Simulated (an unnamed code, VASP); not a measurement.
# Be2Ge: VASP beside the unnamed code

One calculation is typed for both programs; each brings its own data sets. How far apart do they land? The cell is generated by rule, not measured, and may not be a known phase. The cell is taken from a series of runs on this material, whose earlier steps may have relaxed, scaled, displaced or heated it; both programs get it as it stands.

Calculated with the unnamed code; plane waves, with VASP 6.6.1 beside it; PBEsol.

The structure was built from a prototype and need not be the compound's stable phase.

## (1) Set-up

It takes space group C2/m (No. 12, monoclinic). The conventional cell has a = 6.530 Å, b = 3.770 Å, c = 6.530 Å, α = 90.00°, β = 109.47°, γ = 90.00°. Ge has 8 Be at 2.30 to 2.32 Å nearest. Nearest to Be lie 4 Ge at 2.31 to 2.32 Å. Nearest to Be lie 4 Ge at 2.30 to 2.32 Å and 1 Be at 2.44 Å. Farther neighbours are not listed.

## (2) the unnamed code: relaxation of cell and atoms, PBEsol

The unnamed code runs on its default PAW (the set named soft_2) files.

The relaxed volume is the usual yardstick between codes: in a stiff, nearly cubic crystal its relative difference is about their pressure difference at one cell divided by the bulk modulus.

Input file input.yaml:

```yaml
crystal:
  lattice:
    - [0.0, 2.6658020919, 2.6658020919]
    - [-2.6658020919, 2.6658020919, 0.0]
    - [-2.6658020919, -2.6658020919, 5.3316041838]
  atoms:
    - { symbol: Ge, position: [0.0410541063, -0.0205270531, 0.0] }
    - { symbol: Ge, position: [-0.0410541063, 0.5205270531, 0.5] }
    - { symbol: Be, position: [0.7928799729, 0.6035600136, 0.875] }
    - { symbol: Be, position: [0.7071200271, 0.1464399864, 0.375] }
    - { symbol: Be, position: [0.2071200271, 0.8964399864, 0.625] }
    - { symbol: Be, position: [0.2928799729, 0.3535600136, 0.125] }
kpoints:
  mp_grid: { grid: [12, 12, 10] }
hamiltonian:
  xc: pbesol
scf:
  occupations: { method: methfessel_paxton, width: 0.15 }
output:
  forces: true
  stress: true
  eigenvalues: true
relax:
  adjacent_minimum: "off"
  f_tol: 0.002
  max_steps: 120
  cell: { stress_tol: 0.03 }
```

Command:

```
$ dft run input.yaml --threads 4 --pin off --max-ram 7168MiB --backend cpu --events-out ev --progress --plain --runs-dir out
```

Numbers of over 12 decimals in the logs are rounded to 6 here.

What it wrote:

```text
Engine: dft, x86_64-unknown-linux-gnu
Pseudopotentials: kind: paw
Pseudopotential: Ge, paw, valence charge 14, recommended cutoff 420 eV (normal), Ge.paw
Pseudopotential: Be, paw, valence charge 2, recommended cutoff 420 eV (normal), Be.paw
Functional definition: PBEsol
  exchange = pbesol_x
  correlation = pbesol_c
Crystal: 6 atoms, lattice volume = 75.778 Å³
Basis set: ecut = 420 eV, 1479 PW (Γ), exchange–correlation on 54×54×90 points (8 copies of the dense FFT grid, shifted against one another)
Bands: 24, of which v1, the nominal top of the filled ones, is band 18 counted from 1 (17 counted from 0)
Symmetry: 4 space group operations
Space group: C2/m (ITA 12), of the structure as read, at distance tolerance 4.2e-5 Å
k-points: 398 of 1440
Non-local potential: Ge, projectors of the file, l = 0: 2, l = 1: 2, l = 2: 3, l = 3: 1
Non-local potential: Be, projectors of the file, l = 0: 2, l = 1: 2, l = 2: 1
PAW form: soft (Blöchl's): semilocal exchange-correlation on the pseudo side does not see the compensation charge
PAW frozen core: Ge, regenerated for the run's functional, and the local potential with it (the file was generated under x = pbe(κ = 0.804, μ = 0.219515), c = pbe(β = 0.066725))
PAW frozen core: Be, regenerated for the run's functional, and the local potential with it (the file was generated under x = pbe(κ = 0.804, μ = 0.219515), c = pbe(β = 0.066725))
PAW one-centre angular grid: Ge, 590 points (default); XC on 64 Gauss nodes
PAW one-centre angular grid: Be, 110 points (default); XC on 64 Gauss nodes
Initial density: superposition of atomic densities (neutral atoms: chi_scale 0, normalization atom), corrected by the library's trained network
Initial wavefunctions: pseudopotential atomic-orbital guess
Functional: x = pbesol(κ = 0.804, μ = 0.123457), c = pbesol(β = 0.046)
SCF iter   1: F=—  HF=-8867.089619 eV  |F-HF|=—  |Δ(HF+E_count)|=         —  Δρ=2.60e-3  dr2=6.80e-3  ethr=1.77e-3  ⟨swp⟩=6.1  Hψ=44898  notcnv=0
preconditioner: auto → Kerker (q_TF=auto, 2.410 Å⁻¹)  [metal: Δε(μ)=0.016 eV  Ē_g=19.054 eV  σ=0.150 eV  W_gap=0.09  n_scr=22 (ndim 8)  ℏωp=25.6 eV  f_vac=0.001  D(μ)=0.54/eV (n_scr^D=2)]
SCF iter   2: F=—  HF=-8867.087445 eV  |F-HF|=—  |Δ(HF+E_count)|=   2.17e-3  S|Δr|=    0.00e0  Δρ=2.07e-3  dr2=3.76e-3  ethr=1.89e-5  ⟨swp⟩=1.4  Hψ=13455  notcnv=0
SCF iter   3: F=—  HF=-8867.088143 eV  |F-HF|=—  |Δ(HF+E_count)|=   6.98e-4  S|Δr|=    0.00e0  Δρ=1.34e-3  dr2=1.13e-3  ethr=1.04e-5  ⟨swp⟩=2.0  Hψ=14379  notcnv=0
SCF iter   4: F=—  HF=-8867.087448 eV  |F-HF|=—  |Δ(HF+E_count)|=   6.95e-4  S|Δr|=    0.00e0  Δρ=8.27e-4  dr2=3.15e-4  ethr=3.14e-6  ⟨swp⟩=2.0  Hψ=13100  notcnv=0
SCF iter   5: F=—  HF=-8867.087277 eV  |F-HF|=—  |Δ(HF+E_count)|=   1.71e-4  S|Δr|=    0.00e0  Δρ=1.64e-4  dr2=1.90e-5  ethr=8.74e-7  ⟨swp⟩=2.0  Hψ=14315  notcnv=0
SCF iter   6: F=—  HF=-8867.087290 eV  |F-HF|=—  |Δ(HF+E_count)|=   1.26e-5  S|Δr|=    0.00e0  Δρ=4.64e-5  dr2=8.73e-7  ethr=5.29e-8  ⟨swp⟩=2.1  Hψ=12596  notcnv=0
SCF iter   7: F=—  HF=-8867.087289 eV  |F-HF|=—  |Δ(HF+E_count)|=   1.67e-7  S|Δr|=    0.00e0  Δρ=2.03e-5  dr2=1.75e-7  ethr=2.43e-9  ⟨swp⟩=2.3  Hψ=14460  notcnv=0
SCF iter   8: F=-8867.087289 eV  HF=-8867.087289 eV  |F-HF|=3.41e-8  |Δ(HF+E_count)|=   9.67e-8  S|Δr|=    0.00e0  Δρ=6.91e-6  dr2=1.93e-8  ethr=2.78e-10  ⟨swp⟩=7.1  Hψ=36621  notcnv=0
SCF 1 converged in 8 iterations: F = -8867.087289 eV  dr2 = 1.93e-8
  greatest PAW one-centre occupation: 0.998 electrons in one spin orbital (limit 2), on the Ge atom at site 1 (counted from 0), in its partial waves of l = 2
relax step   1: F+E_penalty+E_count = -8867.08728936 eV  Δ(F+E_penalty+E_count) = +0.000e0 eV  max|allowed force component| = 4.588e-2 eV/Å  Δτ_max = 0.0000 Å  P = -0.147 GPa  Ω = 75.778 Å³  (8 SCF iters, dr2 threshold 1.00e-7 eV, accepted)
[...]
relax step   4: F+E_penalty+E_count = -8867.09449509 eV  Δ(F+E_penalty+E_count) = -2.036e-3 eV  max|allowed force component| = 1.056e-2 eV/Å  Δτ_max = 0.0435 Å  P = -0.014 GPa  Ω = 75.510 Å³  energy of the carried Pulay correction = +3.503e-5 eV  (6 SCF iters, dr2 threshold 2.24e-7 eV, accepted)
[...]
relax step   5: F+E_penalty+E_count = -8867.09460894 eV  Δ(F+E_penalty+E_count) = -1.139e-4 eV  max|allowed force component| = 1.020e-2 eV/Å  Δτ_max = 0.0102 Å  P = -0.005 GPa  Ω = 75.473 Å³  energy of the carried Pulay correction = +3.987e-5 eV  (5 SCF iters, dr2 threshold 8.48e-8 eV, accepted)
[...]
relax step   6: F+E_penalty+E_count = -8867.09471563 eV  Δ(F+E_penalty+E_count) = -1.067e-4 eV  max|allowed force component| = 6.957e-4 eV/Å  Δτ_max = 0.0026 Å  P = -0.001 GPa  Ω = 75.476 Å³  energy of the carried Pulay correction = +3.946e-5 eV  (4 SCF iters, dr2 threshold 5.58e-8 eV, accepted)
[...]
relax step   7: F+E_penalty+E_count = -8867.09468034 eV  Δ(F+E_penalty+E_count) = +3.528e-5 eV  max|allowed force component| = 7.198e-4 eV/Å  Δτ_max = 0.0000 Å  P = -0.001 GPa  Ω = 75.476 Å³  stress off target by 7.94e-3 GPa  SCF on the basis re-selected at this cell (its energy is not comparable with the rows above)  (6 SCF iters)
basis re-selected at this cell: Δ(F+E_penalty+E_count) = +3.528e-5 eV, ΔP = +0.000 GPa vs the last step (what re-selecting the basis moved, of the pressure what is left beyond the Pulay correction that the steps carried, after the strain that the cell walked since its last selection, with what the two solves' SCF thresholds leave and, on support functions, any second-order correction that the steps lacked; it is no m [...]
SCF converged after 6 iterations
Stability not checked: this state was not tested for a lower state beside it, because cold or Methfessel-Paxton smearing, or corrected tetrahedra, fill the levels in a way that the test cannot read (fill_not_monotonic; see scf.lower_state_search)
Free energy (F): -8867.094680 eV
Harris-Foulkes:  -8867.094680 eV  (|F-HF|=5.46e-12)
Internal energy: -8867.095286 eV  (E = F + TS)
E sigma→0 (E₀):  -8867.094832 eV
Entropy (-TS):   0.000605 eV (0.101 meV/atom)
Fermi energy:    9.282702 eV
--- Per-component energies (eV) ---
  E_band       = -256.060013
  E_kinetic    = 303.967974
  E_local      = -5064.042305  (includes V_loc(G=0)·N_el)
  E_nonlocal   = 860.312698
  E_hartree    = 2246.627540
  E_xc         = -228.126781
  E_vxc        = -212.555400  (∫ρ·V_xc dr)
  E_paw        = -4189.302365  (= ΣΔE_a)
  E_vpaw       = -636.998610  (= ΣTr[D̂ρ^β])
  E_aug_tail   = 0.000579  (compensation charges beyond the density's cutoff)
  E_ewald      = -2798.406625
  E_core_change = 1.873998  (= ΣΔE_core)
  E_smearing   = 0.000605  (= −TS)
  E_closure    = 0.000000  (closes the sum)
  Σ components = -8867.094680   (vs F -8867.094680, Δ=0.00e0)
--- Forces (eV/Å), atoms counted from 1 ---
  atom   1  Ge     0.00000598     0.00000598    -0.00071984
  atom   2  Ge    -0.00000598    -0.00000598     0.00071984
  atom   3  Be    -0.00030717    -0.00030717    -0.00043053
  atom   4  Be    -0.00027402    -0.00027402     0.00017885
  atom   5  Be     0.00030717     0.00030717     0.00043053
  atom   6  Be     0.00027402     0.00027402    -0.00017885
  max |Σ_I F_I| component: 0.00e0 eV/Å
--- Stress (GPa, compression-positive) ---
        0.000181      -0.004366       0.002925
       -0.004366       0.000181       0.002925
        0.002925       0.002925      -0.003383
  P = ⅓ Tr σ = -0.0010 GPa (-0.010 kbar)
--- Band table (eV; the first three rows and the last of 398) ---
  k-point 0: bands = [... 14 lower, 7.5979, 9.2898, 9.5508, 9.7502, 9.8556, 9.9219, 10.2982, 10.6364, ... 2 higher]
  k-point 1: bands = [... 14 lower, 7.6110, 9.0976, 9.2283, 9.2573, 10.0412, 10.1142, 10.2769, 10.7282, ... 2 higher]
  k-point 2: bands = [... 14 lower, 7.6177, 8.1853, 8.8721, 8.9136, 10.0730, 10.3715, 10.4206, 11.0058, ... 2 higher]
  k-point 397: bands = [... 14 lower, 4.9310, 4.9404, 5.7242, 5.8335, 9.5819, 9.7097, 12.5974, 13.7456, ... 2 higher]
--- Relaxed structure (6 steps of the walk, 6 accepted, 1 SCFs on fresh bases) ---
  F+E_penalty+E_count = -8867.09468034 eV   max|allowed force component| = 7.198e-4 eV/Å   (the final SCF, on the basis selected at the relaxed cell)
  cell:  # Å, volume = 75.4764 Å³
    - [-0.013992, 2.675232, 2.675517]
    - [-2.689224, 2.689224, 5.204170427930421e-18]
    - [-2.609502, -2.609502, 5.299296]
  atoms:
    - { symbol: Ge, position: [0.061763, -0.030882, -0.000284923] }
    - { symbol: Ge, position: [-0.061763, 0.530882, 0.500285] }
    - { symbol: Be, position: [0.818903, 0.590549, 0.875933] }
    - { symbol: Be, position: [0.691347, 0.154326, 0.377953] }
    - { symbol: Be, position: [0.181097, 0.909451, 0.624067] }
    - { symbol: Be, position: [0.308653, 0.345674, 0.122047] }
```

Elapsed: 35 s, on 4 threads of Intel Xeon 6975P-C (Granite Rapids), shared host.

The column dr2 measures how far the density is from self-consistency, as an energy; F and HF (Harris–Foulkes) agree once it is small.

(Continued in part 2 of 2.)

[Lines on the potential files, build, host, timing and source positions are cut from VASP's logs without a mark.]

[Logs are printed without paths, hosts, clocks, repeated set-up lines and the standing remarks that a program may print on its own settings, such as how far it seeks lower states.]

[Hosts, paths, dates, database ids (printed as entryN), source tags and the programs' standing remarks are cut or masked in the printed files.]

[VASP runs that did not converge can be left out without a line of their own.]
